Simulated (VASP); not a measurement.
TaPbO4:

```
Ta Pb O
1.0
     3.82719    0.00000    0.00000
    -1.91360    3.31444    0.00000
     0.00000    0.00000    7.02058
Ta Pb O
1 1 4
Direct
  0.00000 0.00000 0.50000
  0.00000 0.00000 0.00000
  0.33333 0.66667 0.75037
  0.66667 0.33333 0.75037
  0.66667 0.33333 0.24963
  0.33333 0.66667 0.24963
```

The cell was built by a generator and needn't be a form met in nature.

| Property | Result |
| --- | --- |
| Program | VASP 6.6.1 |
| Task | relaxation of cell and atoms |
| Functional | PBE |
| Potentials or basis | VASP PAW PBE potentials, release 64 (Ta_pv, Pb_d, O) |
| Cutoff | 520 eV |
| k mesh | 4 × 4 × 2 |
| Occupations | gaussian, width 0.15 eV |
| Spin | no spin polarisation |

At the start: pressure -21.1 GPa; volume 14.84 Å³/atom.

Q: Where does the relaxation end?

A: Over 12 steps the energy falls by 894.0 meV/atom and the volume is 11.49 Å³/atom (-22.6 %); space group P6/mmm (No. 191, to 0.05 Å).

The path:
```
step  energy change (eV)  largest force (eV/Å)  pressure (GPa)  volume (Å³)
   1              0.0000                2.3108          -21.06        89.06
   2             -3.8238                3.0236            6.58        65.87
   3             -3.9210                2.8013           18.35        62.17
   4             -3.8353                1.0364           23.36        61.81
   5             -4.5288                0.8651           16.87        62.10
   6             -5.0629                0.5505           -9.32        71.54
   7             -5.0862                0.5888           -5.53        69.71
   8             -5.3280                0.4818           -0.72        68.52
   9             -5.3369                0.4560            0.50        68.25
  10             -5.3632                0.0093            0.89        68.38
  11             -5.3633                0.0010            0.89        68.37
  12             -5.3643                0.0054           -0.41        68.97
```

Final structure:
```yaml
crystal:
  lattice:
    - [3.63482, 0.00000, 0.00000]
    - [-1.81741, 3.14785, 0.00000]
    - [0.00000, 0.00000, 6.02776]
  atoms:
    - { symbol: Ta, position: [0.00000, 0.00000, 0.50000] }
    - { symbol: Pb, position: [0.00000, 0.00000, 0.00000] }
    - { symbol: O, position: [0.33333, 0.66667, 0.69315] }
    - { symbol: O, position: [0.66667, 0.33333, 0.69315] }
    - { symbol: O, position: [0.66667, 0.33333, 0.30684] }
    - { symbol: O, position: [0.33333, 0.66667, 0.30684] }
```

Caveat: the k mesh is coarse (spacing up to 0.47 Å⁻¹), so the values aren't converged; the volume moved by over 15 % at a fixed basis, so the end points are rough; an odd number of electrons without spin polarisation forces a metal; a magnetic or distorted state may lie lower.

Time and hardware: the PBE cell relaxation behind this (6 atoms in its input) needed 48 s of wall time on 2 MPI ranks of AMD EPYC 9R45 (Zen 5). The command was `mpirun -np 2 vasp_std > vasp.out`. The host was shared with other jobs.
